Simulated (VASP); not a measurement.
VASP ran on this input.

**INCAR**
```
SYSTEM = V
PREC = Accurate
ENCUT = 400
EDIFF = 1E-6
NELM = 40
ALGO = Normal
LREAL = .FALSE.
LASPH = .TRUE.
ISMEAR = 1
SIGMA = 0.1
GGA = PE
LMAXMIX = 4
LWAVE = .FALSE.
LCHARG = .FALSE.
ISIF = 2
```

File KPOINTS:
```
Automatic mesh
0
Gamma
13 13 13
0 0 0
```

File POSCAR:
```
V
1
   -1.5150000000     1.5150000000     1.5150000000
    1.5150000000    -1.5150000000     1.5150000000
    1.5150000000     1.5150000000    -1.5150000000
V
2
Direct
  0.0000000000   0.0000000000   0.0000000000
  0.0500000000   0.0500000000   0.0500000000
```

POTCAR, in this order: V_sv (PBE.64 set). Program: vasp_std.

The run wrote:

File standard output:
```
 POSCAR found type information on POSCAR V
 POSCAR found :  1 types and       2 ions
 Reading from existing POTCAR
 Reading from existing POTCAR
 LDA part: xc-table for (Slater+PW92), standard interpolation

 -----------------------------------------------------------------------------
|                                                                             |
|           W    W    AA    RRRRR   N    N  II  N    N   GGGG   !!!           |
|           W    W   A  A   R    R  NN   N  II  NN   N  G    G  !!!           |
|           W    W  A    A  R    R  N N  N  II  N N  N  G       !!!           |
|           W WW W  AAAAAA  RRRRR   N  N N  II  N  N N  G  GGG   !            |
|           WW  WW  A    A  R   R   N   NN  II  N   NN  G    G                |
|           W    W  A    A  R    R  N    N  II  N    N   GGGG   !!!           |
|                                                                             |
|     The distance between some ions is very small. Please check the          |
|     nearest-neighbor list in the OUTCAR file.                               |
|     I HOPE YOU KNOW WHAT YOU ARE DOING!                                     |
|                                                                             |
 -----------------------------------------------------------------------------

 POSCAR, INCAR and KPOINTS ok, starting setup
 WAVECAR not read
 entering main loop
       N       E                     dE             d eps       ncg     rms          rms(c)
DAV:   1     0.148765036883E+05    0.14877E+05   -0.17151E+04  9163   0.292E+03
DAV:   2     0.146557559991E+05   -0.22075E+03   -0.21764E+03  8089   0.592E+02
DAV:   3     0.146461058172E+05   -0.96502E+01   -0.94350E+01 11095   0.118E+02
DAV:   4     0.146459606293E+05   -0.14519E+00   -0.14477E+00  9205   0.135E+01
DAV:   5     0.146459574441E+05   -0.31853E-02   -0.31815E-02 11408   0.206E+00    0.296E+02
DAV:   6     0.146577125627E+05    0.11755E+02   -0.10171E+01 10283   0.425E+01    0.179E+02
DAV:   7     0.146608327956E+05    0.31202E+01   -0.18123E+01 10346   0.374E+01    0.119E+01
DAV:   8     0.146612290643E+05    0.39627E+00   -0.66266E+00  9712   0.292E+01    0.866E+00
DAV:   9     0.146613885391E+05    0.15947E+00   -0.47505E-01  9587   0.821E+00    0.286E+00
DAV:  10     0.146613914160E+05    0.28769E-02   -0.14020E-01 10406   0.340E+00    0.178E+00
DAV:  11     0.146613953934E+05    0.39774E-02   -0.15238E-02  9403   0.142E+00    0.764E-01
DAV:  12     0.146613953806E+05   -0.12804E-04   -0.58330E-04 11311   0.261E-01    0.231E-01
DAV:  13     0.146613954433E+05    0.62722E-04   -0.22988E-04 10155   0.230E-01    0.118E-01
DAV:  14     0.146613954429E+05   -0.44130E-06   -0.12378E-05  9488   0.412E-02    0.569E-02
DAV:  15     0.146613954428E+05   -0.35267E-07   -0.34112E-07  5916   0.696E-03
   1 F= 0.14661395E+05 E0= 0.14661395E+05  d E =-.175808E-04
```

OUTCAR:
```
------------------------ aborting loop because EDIFF is reached ----------------------------------------
  FORCE on cell =-STRESS in cart. coord.  units (eV):
  Direction    XX          YY          ZZ          XY          YZ          ZX
  --------------------------------------------------------------------------------------
  Total     6188.3016075   6188.3016075   6188.3016075   6159.3703449   6159.3703449   6159.3703449
  in kB   712827.0387727 712827.0387727 712827.0387727 709494.4626390 709494.4626390 709494.4626390
  external PRESSURE =  712827.0387727 kB  Pullay stress =       0.0000000 kB
  volume of cell :       13.91
      direct lattice vectors                 reciprocal lattice vectors
    -1.515000000  1.515000000  1.515000000     0.000000000  0.330033003  0.330033003
     1.515000000 -1.515000000  1.515000000     0.330033003  0.000000000  0.330033003
     1.515000000  1.515000000 -1.515000000     0.330033003  0.330033003  0.000000000
 POSITION                                       TOTAL-FORCE (eV/Angst)
 -----------------------------------------------------------------------------------
      0.00000      0.00000      0.00000    -81369.027753 -81369.027753 -81369.027753
      0.07575      0.07575      0.07575     81369.027753  81369.027753  81369.027753
 -----------------------------------------------------------------------------------
    total drift:                                0.000043      0.000043      0.000043
  FREE ENERGIE OF THE ION-ELECTRON SYSTEM (eV)
  ---------------------------------------------------
  free  energy   TOTEN  =     14661.3954428244 eV

  energy  without entropy=    14661.3954604052  energy(sigma->0) =    14661.39544868
```
(Selected blocks of OUTCAR.)

Problem. Read the log: what went wrong, and how is it fixed?

Solution. The cause: one atom is typed twice, on or next to the same site. The run ends without an error. To mend it, correct POSCAR.
### POSCAR
```
V
1
   -1.5150000000     1.5150000000     1.5150000000
    1.5150000000    -1.5150000000     1.5150000000
    1.5150000000     1.5150000000    -1.5150000000
V
1
Direct
  0.0000000000   0.0000000000   0.0000000000
```
The mended run (PBE GGA, plane waves, VASP's PBE PAW potentials (set 64)) converges, and its OSZICAR ends with
```
   1 F= -.89819533E+01 E0= -.89819094E+01  d E =-.131742E-03
```

The compound is V in the bcc structure. The cell was not relaxed at this level. The run is not spin-polarised, so no magnetic state was tried.
